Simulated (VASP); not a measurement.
Level of theory: r2SCAN meta-GGA, VASP's PBE PAW potentials (set 64) (plane waves; VASP).

VASP ran on this input.

INCAR:
```
! general
SYSTEM  = NbN
PREC    = Accurate
ENCUT   = 520   ! plane-wave cut-off (eV)
LREAL   = F   ! projection in real space or not
LASPH   = T   ! aspherical one-centre terms

! electronic loop
EDIFF   = 1E-6   ! SCF stop (eV)
NELM    = 100   ! most electronic steps
ALGO    = Normal
LMAXMIX = 4   ! l cut-off of mixed one-centre charges
LMIXTAU = T

! smearing
ISMEAR  = 1   ! Methfessel-Paxton
SIGMA   = 0.1

! functional
METAGGA = R2SCAN

! ions
IBRION  = 2
NSW     = 60
ISIF    = 3
EDIFFG  = -0.02

! output
LWAVE   = F
LCHARG  = F
```

POSCAR:
```
NbN
1
    2.8983410512    -0.0000000000    -0.0000000000
   -1.4491705256     2.5100372035     0.0000000000
   -0.0000000000     0.0000000000     5.8249847790
Nb N
2 2
Direct
  0.0000000000   0.0000000000   0.0000000000
  0.0000000000   0.0000000000   0.5000000000
  0.3333330000   0.6666670000   0.2500000000
  0.6666670000   0.3333330000   0.7500000000
```

**KPOINTS**
```
Automatic mesh
0
Gamma
11 11 5
0 0 0
```

POTCAR, in this order: Nb_sv N (PBE.64 set). Program: vasp_std.

Energy and stress use the plane-wave basis of the starting cell.

**Question.** What does the run give for the energy per atom (σ→0), volume per atom, band gap (on the k-mesh)?

**Answer.** 
```json
{
  "energy per atom (σ→0)": "-18.149 eV/atom",
  "band gap (on the k-mesh)": "none (metal, semimetal or under 0.01 eV)",
  "volume_per_atom": "10.84 Å³/atom"
}
```

File OSZICAR:
```
...
DAV:   3    -0.725970029177E+02    0.30504E-04   -0.61766E-04  2966   0.244E-01    0.174E-02
DAV:   4    -0.725969986497E+02    0.42680E-05   -0.90337E-05  2846   0.831E-02    0.964E-03
DAV:   5    -0.725970243731E+02   -0.25723E-04   -0.34850E-05  2576   0.556E-02    0.605E-03
DAV:   6    -0.725970181487E+02    0.62244E-05   -0.77899E-06  2520   0.261E-02    0.204E-03
DAV:   7    -0.725970220662E+02   -0.39175E-05   -0.11819E-06  1646   0.102E-02    0.118E-03
DAV:   8    -0.725970203184E+02    0.17478E-05   -0.23501E-07  1464   0.609E-03    0.419E-04
DAV:   9    -0.725970204122E+02   -0.93800E-07   -0.14852E-07  1350   0.412E-03
   6 F= -.72597020E+02 E0= -.72597180E+02  d E =-.747715E-03
```

The structure was generated: NbN was put into the NiAs type type (P6_3/mmc), which need not be its known phase. This run relaxes it. Symmetry was kept, so distortions that lower it aren't found. The start is the result of an earlier pass.
